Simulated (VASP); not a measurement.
# Driving VASP from ASE on Tl (Thallium), part 2 of 3

Do ASE scripts that read Tl (Thallium) from different structure formats give one answer, and do several routes find one equilibrium volume? All runs use r2SCAN. Left out of this account: 1 further run (self-consistent run: a reference on another mesh). This is not the structure that Tl takes at ambient conditions. The start is a cell from a database of measured crystal structures.

VASP 6.6.1; r2SCAN; plane waves and PAW (Tl_d).

So far. Step 2 (Self-consistent run (r2SCAN, through ASE)): The pressure is 0.84 GPa and the largest force 0.000 eV/Å, so the cell is not at a minimum at these settings. Step 3 (A single point (r2SCAN, through ASE)): The energy lies +0.17 meV an atom from the first script, since this cell and mesh sample the zone at other points.

### 4. Full relaxation (r2SCAN, through ASE)

System of this step: Tl (Thallium). It takes space group Im-3m (No. 229, cubic). The conventional cell has a = 3.882 Å, b = 3.882 Å, c = 3.882 Å, α = 90.00°, β = 90.00°, γ = 90.00°. Tl has 8 Tl at 3.36 Å nearest.

The start need not lie at this functional's minimum. ISIF = 3 frees volume, shape and positions, and EDIFFG sets the threshold on forces and stress at which the search stops.

The input, run.py:

```python
import numpy as np
from ase.calculators.vasp import Vasp
from ase import Atoms

atoms = Atoms(['Tl'],
              cell=[[-1.941, 1.941, 1.941], [1.941, -1.941, 1.941], [1.941, 1.941, -1.941]],
              scaled_positions=[[0.0, 0.0, 0.0]],
              pbc=True)

calc = Vasp(
    xc='r2scan',
    pp='PBE',
    prec='Accurate',
    encut=400,
    ediff=1e-06,
    nelm=100,
    ismear=-1,
    sigma=0.05,
    lreal=False,
    algo='Normal',
    lasph=True,
    nbands=12,
    lorbit=11,
    lwave=False,
    lcharg=False,
    kpar=2,
    ibrion=2,
    nsw=60,
    isif=3,
    ediffg=-0.01,
    pp_version='64',
    setups={'Tl': '_d'},
    kpts=(14, 14, 14),
    gamma=True,
    txt='vasp.out',
)
atoms.calc = calc

print("energy (eV):", round(atoms.get_potential_energy(), 6))
print("Fermi level (eV):", round(calc.get_fermi_level(), 4))
print("forces (eV/A):")
print(np.round(atoms.get_forces(), 4))
print("stress (GPa, Voigt, tension positive):", np.round(atoms.get_stress() * 160.21766, 3))
print("cell (A, degrees):", np.round(atoms.cell.cellpar(), 4))
print("volume (A^3):", round(atoms.get_volume(), 4))
print("positions:")
print(np.round(atoms.get_scaled_positions(), 5))
```

PAW data sets: Tl_d (PBE family, release 64).

Started as:

```
$ export ASE_VASP_COMMAND="mpirun -np 2 vasp_std"
$ python run.py
```

Log:

```text
energy (eV): -53.174532
Fermi level (eV): 6.1549
forces (eV/A):
[[-0.  0. -0.]]
stress (GPa, Voigt, tension positive): [-0.053 -0.053 -0.053 -0.     0.    -0.   ]
cell (A, degrees): [  3.3868   3.3868   3.3868 109.4712 109.4712 109.4712]
volume (A^3): 29.905
positions:
[[0. 0. 0.]]
```

The job ended after 97 s (2 MPI ranks of AMD EPYC 7R43, shared host; peak memory 0.24 GiB).

ASE turned this into the INCAR:

```
ENCUT = 400.000000
SIGMA = 0.050000
EDIFF = 1.00e-06
EDIFFG = -1.00e-02
ALGO = Normal
METAGGA = R2SCAN
PREC = Accurate
IBRION = 2
ISIF = 3
ISMEAR = -1
KPAR = 2
LORBIT = 11
NBANDS = 12
NELM = 100
NSW = 60
LASPH = .TRUE.
LCHARG = .FALSE.
LWAVE = .FALSE.
LREAL = .FALSE.
```

The KPOINTS that ASE wrote:

```
KPOINTS created by Atomic Simulation Environment
0
Gamma
14 14 14
0 0 0
```

VASP's own log, vasp.out:

```text
[banner, memory and clock lines left out]
running    2 mpi-ranks, on    1 nodes
 distrk:  each k-point on    1 cores,    2 groups
 distr:  one band on    1 cores,    1 groups

 POSCAR found type information on POSCAR Tl
 POSCAR found :  1 types and       1 ions
 [... a notice as in an earlier step ...]

 LDA part: xc-table for (None), standard interpolation
 POSCAR, INCAR and KPOINTS ok, starting setup
 FFT: planning ... GRIDC
 FFT: planning ... GRID_SOFT
 FFT: planning ... GRID
 WAVECAR not read
 entering main loop
       N       E                     dE             d eps       ncg     rms          rms(c)
[... 13 cycles as in an earlier step ...]
   1 F= -.53174402E+02 E0= -.53172742E+02  d E =-.531744E+02
 curvature:   0.00 expect dE= 0.000E+00 dE for cont linesearch  0.000E+00
 trial: gam= 0.00000 g(F)=  0.516E-62 g(S)=  0.341E-02 ort = 0.000E+00 (trialstep = 0.100E+01)
 search vector abs. value=  0.341E-02
 bond charge predicted
       N       E                     dE             d eps       ncg     rms          rms(c)
DAV:   1    -0.532451722768E+02   -0.70770E-01   -0.11591E+00  2688   0.107E+01    0.160E+00
DAV:   2    -0.531840935972E+02    0.61079E-01   -0.10401E-01  2628   0.301E+00    0.508E-01
DAV:   3    -0.531763819289E+02    0.77117E-02   -0.29296E-02  2556   0.162E+00    0.431E-01
DAV:   4    -0.531762298325E+02    0.15210E-03   -0.73956E-04  2704   0.193E-01    0.434E-02
DAV:   5    -0.531762305926E+02   -0.76008E-06   -0.11051E-04  2736   0.102E-01    0.178E-02
DAV:   6    -0.531762361287E+02   -0.55361E-05   -0.56831E-06  2768   0.168E-02    0.156E-03
DAV:   7    -0.531762361478E+02   -0.19170E-07   -0.12237E-07  1380   0.246E-03
   2 F= -.53176236E+02 E0= -.53174532E+02  d E =-.183394E-02
 trial-energy change:   -0.001834  1 .order   -0.001814   -0.003407   -0.000221
 step:   1.0665(harm=  1.0693)  dis= 0.00000  next Energy=   -53.176243 (dE=-0.184E-02)
 reached required accuracy - stopping structural energy minimisation
```

From OUTCAR (step 4):

```text
The static configuration has the point symmetry O_h .

 Found    104 irreducible k-points:

   NELECT =      13.0000    total number of electrons

 E-fermi :   6.1549

 k-point     1 :       0.0000    0.0000    0.0000
  band No.  band energies     occupation
    ...
      2      -6.1047      2.00000
      3      -6.1047      2.00000
      4      -5.7021      2.00000
      5      -5.7021      2.00000
      6      -4.0640      2.00000
      7      16.7371      0.00000
      8      16.7371      0.00000
      9      16.7371      0.00000
     10      19.0251      0.00000
     11      19.0251      0.00000
    ...

 k-point     2 :       0.0714    0.0000    0.0000
  band No.  band energies     occupation
    ...
      2      -6.0980      2.00000
      3      -6.0741      2.00000
      4      -5.7112      2.00000
      5      -5.7023      2.00000
      6      -3.9488      2.00000
      7      15.5544      0.00000
      8      16.3179      0.00000
      9      16.5172      0.00000
     10      18.5112      0.00000
     11      18.8874      0.00000
    ...

  Total        0.0099371      0.0099371      0.0099371      0.0000000     -0.0000000     -0.0000000
  in kB        0.5323855      0.5323855      0.5323855      0.0000000     -0.0000000     -0.0000000
  external PRESSURE =       0.5323855 kB  Pullay stress =       0.0000000 kB

  energy-cutoff  :      400.00
  volume of cell :       29.91
      direct lattice vectors                 reciprocal lattice vectors
    -1.955365963  1.955365963  1.955365963     0.000000000  0.255706609  0.255706609
     1.955365963 -1.955365963  1.955365963     0.255706609  0.000000000  0.255706609
     1.955365963  1.955365963 -1.955365963     0.255706609  0.255706609  0.000000000

 POSITION                                       TOTAL-FORCE (eV/Angst)
 -----------------------------------------------------------------------------------
      1.95537      1.95537      1.95537        -0.000000      0.000000     -0.000000
 -----------------------------------------------------------------------------------
    total drift:                               -0.000000     -0.000000      0.000000

  FREE ENERGIE OF THE ION-ELECTRON SYSTEM (eV)
  ---------------------------------------------------
  free  energy   TOTEN  =       -53.1762361478 eV

  energy  without entropy=      -53.1728288074  energy(sigma->0) =      -53.17453248

 reached required accuracy - stopping structural energy minimisation

 total charge
# of ion       s       p       d       tot
------------------------------------------
    1        1.189   0.385   9.624  11.198

[... 7 parts as in an earlier step ...]

[... 5 further parts left out ...]
```

The run keeps the 48 symmetry operations of its start, so it cannot find a distortion of lower symmetry.

The steps of the relaxation:

```csv
step,energy less that of the first step (eV),largest force (eV/Å),pressure (GPa),volume (Å³)
1,0.0000,0.0000,0.84,29.25
2,-0.0018,0.0000,0.05,29.91
```

```csv
"conventional cell, symmetrised",before,after,change
a (Å),3.882,3.911,+0.7 %
b (Å),3.882,3.911,+0.7 %
c (Å),3.882,3.911,+0.7 %
volume (Å³/atom),29.25,29.91,+2.2 %
```

Final coordinates:

```xyz
1
Lattice="-1.9554 1.9554 1.9554 1.9554 -1.9554 1.9554 1.9554 1.9554 -1.9554" Properties=species:S:1:pos:R:3 pbc="T T T"
Tl    0.0000    0.0000    0.0000
```

Numbers from this step:

```yaml
electrons: 13
bands: 12
irreducible_k_points: 104
free_energy_toten: -53.1762 eV
energy_at_zero_smearing: -53.1745 eV
fermi_energy: 6.155 eV
pressure: 0.05324 GPa
scf_cycles_over_all_ionic_steps: 20
```

It ends with forces that vanish by symmetry and a pressure of 0.05 GPa.

### 5. Energy against volume, from ASE (r2SCAN)

An ASE loop scales the volume and fits the energies, which gives the bulk modulus from energies alone.

The input, run.py:

```python
import numpy as np
from ase.calculators.vasp import Vasp
from ase.io import read
from ase.eos import EquationOfState
from ase.units import GPa

atoms = read('structure.vasp')

calc = Vasp(
    xc='r2scan',
    pp='PBE',
    prec='Accurate',
    encut=400,
    ediff=1e-06,
    nelm=100,
    ismear=-1,
    sigma=0.05,
    lreal=False,
    algo='Normal',
    lasph=True,
    nbands=12,
    lorbit=11,
    lwave=False,
    lcharg=False,
    kpar=2,
    isif=2,
    pp_version='64',
    setups={'Tl': '_d'},
    kpts=(14, 14, 14),
    gamma=True,
    txt='vasp.out',
)
atoms.calc = calc

cell, volumes, energies = atoms.get_cell(), [], []
for x in [0.94, 0.96, 0.98, 1.0, 1.02, 1.04, 1.06]:
    atoms.set_cell(cell * x ** (1 / 3), scale_atoms=True)
    volumes.append(atoms.get_volume())
    energies.append(atoms.get_potential_energy())
    print(f"{x:.2f}  V = {volumes[-1]:.4f} A^3  E = {energies[-1]:.6f} eV")
v0, e0, b0 = EquationOfState(volumes, energies, eos="birchmurnaghan").fit()
print(f"V0 = {v0:.4f} A^3  E0 = {e0:.6f} eV  B0 = {b0 / GPa:.2f} GPa")
```

The input, structure.vasp:

```
Tl
1.0
   -1.9410000000      1.9410000000      1.9410000000
    1.9410000000     -1.9410000000      1.9410000000
    1.9410000000      1.9410000000     -1.9410000000
Tl
1
Direct
    0.0000000000      0.0000000000      0.0000000000
```

Log:

```text
0.94  V = 27.4957 A^3  E = -53.148239 eV
0.96  V = 28.0807 A^3  E = -53.159798 eV
0.98  V = 28.6657 A^3  E = -53.167820 eV
1.00  V = 29.2507 A^3  E = -53.172742 eV
1.02  V = 29.8357 A^3  E = -53.174893 eV
1.04  V = 30.4208 A^3  E = -53.174611 eV
1.06  V = 31.0058 A^3  E = -53.172209 eV
V0 = 30.0560 A^3  E0 = -53.175057 eV  B0 = 32.54 GPa
```

It took 7 min on 2 MPI ranks; peak memory 0.23 GiB; 14 min of CPU time.

The INCAR that ASE wrote:

```
ENCUT = 400.000000
SIGMA = 0.050000
EDIFF = 1.00e-06
ALGO = Normal
METAGGA = R2SCAN
PREC = Accurate
ISIF = 2
ISMEAR = -1
KPAR = 2
LORBIT = 11
NBANDS = 12
NELM = 100
LASPH = .TRUE.
LCHARG = .FALSE.
LWAVE = .FALSE.
LREAL = .FALSE.
```

ASE turned this into the KPOINTS:

```
KPOINTS created by Atomic Simulation Environment
0
Gamma
14 14 14
0 0 0
```

VASP's own log, vasp.out (the last of its runs):

```text
[banner, memory and clock lines left out]
running    2 mpi-ranks, on    1 nodes
 distrk:  each k-point on    1 cores,    2 groups
 distr:  one band on    1 cores,    1 groups

 POSCAR found type information on POSCAR Tl
 POSCAR found :  1 types and       1 ions
 [... a notice as in an earlier step ...]

 LDA part: xc-table for (None), standard interpolation
 POSCAR, INCAR and KPOINTS ok, starting setup
 FFT: planning ... GRIDC
 FFT: planning ... GRID_SOFT
 FFT: planning ... GRID
 WAVECAR not read
 WARNING: random wavefunctions but no delay for mixing, default for NELMDL
 entering main loop
       N       E                     dE             d eps       ncg     rms          rms(c)
DAV:   1    -0.129755141483E+02   -0.12976E+02   -0.57803E+03  2776   0.754E+02
DAV:   2    -0.564819409727E+02   -0.43506E+02   -0.42679E+02  2916   0.186E+02
DAV:   3    -0.569589809372E+02   -0.47704E+00   -0.47681E+00  2900   0.178E+01
DAV:   4    -0.569614501934E+02   -0.24693E-02   -0.24692E-02  2908   0.151E+00
DAV:   5    -0.569614841522E+02   -0.33959E-04   -0.33958E-04  2900   0.170E-01    0.165E+00
DAV:   6    -0.531803251988E+02    0.37812E+01   -0.12242E+00  2600   0.115E+01    0.235E+00
DAV:   7    -0.531750365086E+02    0.52887E-02   -0.13245E-02  2868   0.109E+00    0.158E+00
DAV:   8    -0.531749688717E+02    0.67637E-04   -0.24271E-02  2608   0.141E+00    0.319E-01
DAV:   9    -0.531740680630E+02    0.90081E-03   -0.20110E-03  2696   0.425E-01    0.649E-02
DAV:  10    -0.531740542584E+02    0.13805E-04   -0.73426E-04  2740   0.254E-01    0.511E-02
DAV:  11    -0.531740423989E+02    0.11860E-04   -0.14541E-05  2884   0.349E-02    0.328E-02
DAV:  12    -0.531740309505E+02    0.11448E-04   -0.51254E-05  2632   0.670E-02    0.738E-04
DAV:  13    -0.531740313547E+02   -0.40424E-06   -0.60737E-07  1776   0.795E-03
   1 F= -.53174031E+02 E0= -.53172209E+02  d E =-.364392E-02
```

OUTCAR, selected parts (step 5):

```text
   ENCUT  =  400.0 eV  29.40 Ry    5.42 a.u.   5.59  5.59  5.59*2*pi/ulx,y,z

   NELECT =      13.0000    total number of electrons

 E-fermi :   5.8128

 k-point     1 :       0.0000    0.0000    0.0000
  band No.  band energies     occupation
    ...
      2      -6.4146      2.00000
      3      -6.4146      2.00000
      4      -6.0462      2.00000
      5      -6.0462      2.00000
      6      -4.1838      2.00000
      7      15.9946      0.00000
      8      15.9946      0.00000
      9      15.9946      0.00000
     10      18.5657      0.00000
     11      18.5657      0.00000
    ...

  Total       -0.1971635     -0.1971635     -0.1971635      0.0000000     -0.0000000      0.0000000
  in kB      -10.1881343    -10.1881343    -10.1881343      0.0000000     -0.0000000      0.0000000
  external PRESSURE =     -10.1881343 kB  Pullay stress =       0.0000000 kB

 POSITION                                       TOTAL-FORCE (eV/Angst)
 -----------------------------------------------------------------------------------
      0.00000      0.00000      0.00000         0.000000     -0.000000     -0.000000
 -----------------------------------------------------------------------------------
    total drift:                               -0.000000      0.000000      0.000000

  FREE ENERGIE OF THE ION-ELECTRON SYSTEM (eV)
  ---------------------------------------------------
  free  energy   TOTEN  =       -53.1740313547 eV

  energy  without entropy=      -53.1703874313  energy(sigma->0) =      -53.17220939

[... 4 parts as in an earlier step ...]

[... 12 further parts left out ...]
```

This step gave:

| Property | Result |
| --- | --- |
| bulk modulus | 32.54 GPa |
| equilibrium volume of the fit | 30.06 Å³/atom |

The fitted volume lies +0.50 % from the relaxed one.

### 6. Relaxation driven by ASE (r2SCAN)

Here ASE drives the relaxation and calls VASP for forces and stress at each step.

The input, run.py:

```python
import numpy as np
from ase.calculators.vasp import Vasp
from ase import Atoms
from ase.optimize import BFGS
from ase.filters import FrechetCellFilter

atoms = Atoms(['Tl'],
              cell=[[-1.941, 1.941, 1.941], [1.941, -1.941, 1.941], [1.941, 1.941, -1.941]],
              scaled_positions=[[0.0, 0.0, 0.0]],
              pbc=True)

calc = Vasp(
    xc='r2scan',
    pp='PBE',
    prec='Accurate',
    encut=400,
    ediff=1e-06,
    nelm=100,
    ismear=-1,
    sigma=0.05,
    lreal=False,
    algo='Normal',
    lasph=True,
    nbands=12,
    lorbit=11,
    lwave=False,
    lcharg=False,
    kpar=2,
    isif=2,
    pp_version='64',
    setups={'Tl': '_d'},
    kpts=(14, 14, 14),
    gamma=True,
    txt='vasp.out',
)
atoms.calc = calc

BFGS(FrechetCellFilter(atoms)).run(fmax=0.02, steps=30)
print("cell (A, degrees):", np.round(atoms.cell.cellpar(), 4))
print("volume (A^3):", round(atoms.get_volume(), 4))
print("energy (eV):", round(atoms.get_potential_energy(), 6))
print("Fermi level (eV):", round(calc.get_fermi_level(), 4))
print("forces (eV/A):")
print(np.round(atoms.get_forces(), 4))
print("stress (GPa, Voigt, tension positive):", np.round(atoms.get_stress() * 160.21766, 3))
```

Log:

```text
Step     Time          Energy          fmax
BFGS:    0 --:--:--      -53.174402        0.153419
BFGS:    1 --:--:--      -53.175404        0.110085
BFGS:    2 --:--:--      -53.176712        0.004677
cell (A, degrees): [  3.3881   3.3881   3.3881 109.4712 109.4712 109.4712]
volume (A^3): 29.9396
energy (eV): -53.175006
Fermi level (eV): 6.1438
forces (eV/A):
[[ 0. -0. -0.]]
stress (GPa, Voigt, tension positive): [-0.025 -0.025 -0.025  0.     0.     0.   ]
```

Run time: 3 min. Hardware: 2 MPI ranks; peak memory 0.23 GiB.

ASE turned this into the INCAR:

```
ENCUT = 400.000000
SIGMA = 0.050000
EDIFF = 1.00e-06
ALGO = Normal
METAGGA = R2SCAN
PREC = Accurate
ISIF = 2
ISMEAR = -1
KPAR = 2
LORBIT = 11
NBANDS = 12
NELM = 100
LASPH = .TRUE.
LCHARG = .FALSE.
LWAVE = .FALSE.
LREAL = .FALSE.
```

The KPOINTS that ASE wrote:

```
KPOINTS created by Atomic Simulation Environment
0
Gamma
14 14 14
0 0 0
```

vasp.out (the last of its runs):

```text
[... set-up lines as in an earlier step ...]
 entering main loop
       N       E                     dE             d eps       ncg     rms          rms(c)
DAV:   1    -0.126666693266E+02   -0.12667E+02   -0.58839E+03  2784   0.765E+02
DAV:   2    -0.564604916800E+02   -0.43794E+02   -0.42994E+02  2868   0.187E+02
DAV:   3    -0.569597726784E+02   -0.49928E+00   -0.49896E+00  2952   0.180E+01
DAV:   4    -0.569624003459E+02   -0.26277E-02   -0.26276E-02  2840   0.154E+00
DAV:   5    -0.569624364269E+02   -0.36081E-04   -0.36081E-04  2908   0.171E-01    0.183E+00
DAV:   6    -0.531825998280E+02    0.37798E+01   -0.12243E+00  2612   0.116E+01    0.245E+00
DAV:   7    -0.531776709035E+02    0.49289E-02   -0.13630E-02  2820   0.111E+00    0.164E+00
DAV:   8    -0.531776030575E+02    0.67846E-04   -0.22528E-02  2640   0.137E+00    0.310E-01
DAV:   9    -0.531767306227E+02    0.87243E-03   -0.20408E-03  2684   0.431E-01    0.509E-02
DAV:  10    -0.531767358481E+02   -0.52254E-05   -0.63636E-04  2780   0.239E-01    0.503E-02
DAV:  11    -0.531767251263E+02    0.10722E-04   -0.12564E-05  2860   0.322E-02    0.343E-02
DAV:  12    -0.531767119746E+02    0.13152E-04   -0.58918E-05  2628   0.725E-02    0.140E-03
DAV:  13    -0.531767123937E+02   -0.41918E-06   -0.66872E-07  1812   0.823E-03
   1 F= -.53176712E+02 E0= -.53175006E+02  d E =-.341320E-02
```

From OUTCAR (step 6):

```text
   ENCUT  =  400.0 eV  29.40 Ry    5.42 a.u.   5.53  5.53  5.53*2*pi/ulx,y,z

   NELECT =      13.0000    total number of electrons

 E-fermi :   6.1438

 k-point     1 :       0.0000    0.0000    0.0000
  band No.  band energies     occupation
    ...
      2      -6.1145      2.00000
      3      -6.1145      2.00000
      4      -5.7130      2.00000
      5      -5.7130      2.00000
      6      -4.0678      2.00000
      7      16.7132      0.00000
      8      16.7132      0.00000
      9      16.7132      0.00000
     10      19.0102      0.00000
     11      19.0102      0.00000
    ...

  Total        0.0046774      0.0046774      0.0046774     -0.0000000     -0.0000000     -0.0000000
  in kB        0.2503049      0.2503049      0.2503049     -0.0000000     -0.0000000     -0.0000000
  external PRESSURE =       0.2503049 kB  Pullay stress =       0.0000000 kB

 POSITION                                       TOTAL-FORCE (eV/Angst)
 -----------------------------------------------------------------------------------
      0.00000      0.00000      0.00000         0.000000     -0.000000     -0.000000
 -----------------------------------------------------------------------------------
    total drift:                                0.000000     -0.000000      0.000000

  FREE ENERGIE OF THE ION-ELECTRON SYSTEM (eV)
  ---------------------------------------------------
  free  energy   TOTEN  =       -53.1767123937 eV

  energy  without entropy=      -53.1732991951  energy(sigma->0) =      -53.17500579

[... 4 parts as in an earlier step ...]

[... 12 further parts left out ...]
```

Numbers from this step:

```yaml
optimizer_steps: 2
volume_after_bfgs: 29.94 Å³/atom
```

(Part 2 of 3 ends here.)

[Lines on the potential files, build, host, timing and source positions are cut from VASP's logs without a mark.]

[Logs are printed without paths, hosts, clocks, repeated set-up lines and the standing remarks that a program may print on its own settings, such as how far it seeks lower states.]

[Hosts, paths, dates, database ids (printed as entryN), source tags and the programs' standing remarks are cut or masked in the printed files.]

[A measured line is paired with the nearest computed mode of its activity, which favours agreement.]

[In band tables of VASP the shares of atoms and orbitals are scaled to a sum of 1 inside the atoms' spheres.]
